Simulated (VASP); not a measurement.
VASP runs on GaN (zinc blende) share one base input (LDA (Ceperley-Alder, Perdew-Zunger), plane waves, VASP's LDA PAW potentials (set 64)) and change the settings named in each case.

### INCAR
```
EDIFF=1E-7
LWAVE=.False.
LMAXMIX=4   # l cut-off of mixed one-centre charges
PREC=Accurate
SYSTEM=GaN
LASPH=.True.   # aspherical one-centre terms
NELM=100   # most electronic steps
ISMEAR=0
SIGMA=0.05
ALGO=Normal   # blocked Davidson
LCHARG=.False.
ISIF=2
LREAL=.False.
ENCUT=700
```

### POSCAR
```
GaN
1
    0.0000000000     2.2600000000     2.2600000000
    2.2600000000     0.0000000000     2.2600000000
    2.2600000000     2.2600000000     0.0000000000
Ga N
1 1
Direct
  0.0000000000   0.0000000000   0.0000000000
  0.2500000000   0.2500000000   0.2500000000
```

**KPOINTS**
```
Automatic mesh
0
Gamma
8 8 8
0 0 0
```

POTCAR, in this order: Ga_d N (LDA.64 set). Program: vasp_std.

```tsv
change	P (GPa)	electronic steps
base run	-7.16	14
LOPTICS = .TRUE., NBANDS = 10, NEDOS = 601	-7.15	14
LOPTICS = .TRUE., NBANDS = 11, NEDOS = 601	-7.15	14
LOPTICS = .TRUE., NBANDS = 13, NEDOS = 601	-7.16	14
LOPTICS = .TRUE., NBANDS = 17, NEDOS = 601	-7.16	14
LOPTICS = .TRUE., NBANDS = 25, NEDOS = 601	-7.14	13
LOPTICS = .TRUE., NBANDS = 41, NEDOS = 601	-7.12	12
LOPTICS = .TRUE., NBANDS = 73, NEDOS = 601	-7.16	13
LOPTICS = .TRUE., NBANDS = 137, NEDOS = 601	-7.16	12
```

The compound is GaN in the zinc blende structure, a metastable form; wurtzite is the usual one. The cell was not relaxed at this level. Empty bands don't contribute to the ground-state pressure, so its changes of a few hundredths of a GPa along the sweep are numerical scatter, not an effect of NBANDS or LOPTICS on the crystal.
